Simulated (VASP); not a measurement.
Here is the system:

```cif
data_Pb4
_chemical_formula_sum 'Pb4'
_space_group_name_H-M_alt 'Fm-3m'
_space_group_IT_number 225
_space_group_name_Hall '-F 4 2 3'
_cell_length_a 4.98890
_cell_length_b 4.98890
_cell_length_c 4.98890
_cell_angle_alpha 90.000
_cell_angle_beta 90.000
_cell_angle_gamma 90.000
loop_
_atom_site_label
_atom_site_type_symbol
_atom_site_symmetry_multiplicity
_atom_site_Wyckoff_symbol
_atom_site_fract_x
_atom_site_fract_y
_atom_site_fract_z
_atom_site_occupancy
Pb1 Pb 4 a 0.00000 0.00000 0.00000 1
```
(The calculation used a cell of 1 atom; values per cell refer to that cell.)

All values below come from r2SCAN meta-GGA, VASP's PBE PAW potentials (set 64) (plane waves; VASP). Numerical set-up: 480 eV cut-off, 12×12×12 Γ-centred mesh, first-order Methfessel-Paxton smearing of 0.10 eV, potentials Pb_d.

Each relaxation starts from this cell; other phases were not tried. The starting cell was not relaxed at this level, where it is already under a pressure of 0.48 GPa, so the volume changes below are not counted from zero pressure.

Question: The cell is relaxed at 1 GPa. What happens?

Answer: The volume per atom goes from 31.04 to 30.67 Å³ (-1.2 %), and the cell becomes a = 4.9691 Å, b = 4.9691 Å, c = 4.9691 Å, α = 90.00°, β = 90.00°, γ = 90.00°, space group Fm-3m.

Question: The cell is relaxed at 10 GPa. What happens?

Answer: The volume per atom goes from 31.04 to 26.71 Å³ (-13.9 %), and the cell becomes a = 4.745 Å, b = 4.745 Å, c = 4.745 Å, α = 90.00°, β = 90.00°, γ = 90.00°, space group Fm-3m.

Failed runs are left out, and for metals the shear rows, which the mesh's noise covers.

The compound is Pb in the fcc structure.
